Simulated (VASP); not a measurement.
All values below come from PBE GGA, VASP's PBE PAW potentials (set 64) (plane waves; VASP).

The input files of a VASP run:

### INCAR
```
SYSTEM = LiH
PREC = Normal; ENCUT = 500; LREAL = .FALSE.
LASPH = .TRUE.; NBANDS = 444
EDIFF = 1E-8; NELM = 1; ALGO = Exact
ISMEAR = 0; SIGMA = 0.01
GGA = PE
LWAVE = .TRUE.; LCHARG = .FALSE.
LOPTICS = .TRUE.
```

KPOINTS:
```
Automatic mesh
0
Gamma
4 4 4
0 0 0
```

**POSCAR**
```
LiH
1
    0.0000000000     2.0400000000     2.0400000000
    2.0400000000     0.0000000000     2.0400000000
    2.0400000000     2.0400000000     0.0000000000
Li H
1 1
Direct
  0.0000000000   0.0000000000   0.0000000000
  0.5000000000   0.5000000000   0.5000000000
```

POTCAR, in this order: Li_sv_GW H_GW (PBE.64 set). Program: vasp_std. Read from the step before: WAVECAR.

The run wrote:

### OSZICAR
```
       N       E                     dE             d eps       ncg     rms          rms(c)
DIA:   1    -0.788344061713E+01   -0.78834E+01    0.00000E+00     0   0.000E+00
   1 F= -.78834406E+01 E0= -.78834406E+01  d E =0.000000E+00
 imaginary and real dielectric function
```

OUTCAR:
```


 plasma frequency squared (from intraband transitions) (eV^2)
  --------------------------------------------------------------------------------------
       0.000       0.000       0.000
       0.000       0.000       0.000
       0.000       0.000       0.000

 plasma frequency squared (from interband transitions, int dw w eps(2)(w)) (eV^2)
  --------------------------------------------------------------------------------------
     327.885       0.000       0.000      -0.000      -0.000      -0.000
       0.000       0.000     327.885       0.000      -0.000      -0.000
      -0.000       0.000      -0.000       0.000     327.885       0.000
```
(Selected blocks of OUTCAR.)

File OUTCAR:
```
 val. band max:       -0.6639857244   @ k =   0.5000   0.5000   0.0000

 cond. band min:       2.3395925334   @ k =   0.5000   0.5000   0.0000



 k-point     1 :       0.0000    0.0000    0.0000
  band No.  band energies     occupation
      1     -45.0086      2.00000
      2      -5.9071      2.00000
      3      14.7686      0.00000
      4      16.6623      0.00000
      5      16.6625      0.00000
      6      16.6625      0.00000
      7      21.3103      0.00000
      8      21.3104      0.00000
      9      21.3104      0.00000
     10      22.7770      0.00000
     11      27.1512      0.00000
     12      27.1514      0.00000
     13      27.1514      0.00000
     14      29.3468      0.00000
     15      29.3468      0.00000
     16      43.2571      0.00000
     17      59.6131      0.00000
     18      59.6132      0.00000
     19      59.6132      0.00000
     20      64.1203      0.00000
     21      64.1204      0.00000
     22      64.1204      0.00000
     23      65.4132      0.00000
     24      65.4132      0.00000
     25      65.5272      0.00000
     26      65.7758      0.00000
     27      65.7763      0.00000
     28      65.7763      0.00000
     29      81.4150      0.00000
     30      81.4150      0.00000
     31      81.4153      0.00000
     32      87.2625      0.00000
     33      87.2625      0.00000
     34      90.3146      0.00000
     35      90.3147      0.00000
     36      90.3147      0.00000
     37      92.0605      0.00000
     38      92.0605      0.00000
     39      92.0607      0.00000
     40      92.6737      0.00000
     41      92.6746      0.00000
     42      92.6746      0.00000
     43      93.1167      0.00000
     44      93.1167      0.00000
     45      93.1168      0.00000
     46      93.6383      0.00000
     47      94.4654      0.00000
     48      94.4654      0.00000
     49      94.4656      0.00000
     50      94.6890      0.00000
     51      94.6890      0.00000
     52      95.0419      0.00000
...
```

This step diagonalises the Hamiltonian once, starting from the orbitals of the step before, to get many empty bands. It is not a new self-consistency cycle, and the energy in OSZICAR should not be used as the self-consistent total energy of LiH.

The compound is LiH in the rock salt structure. The cell was not relaxed at this level. The k-mesh is coarse (spacing up to 0.67 per Å, 2π included), so the numbers may not be converged in it.
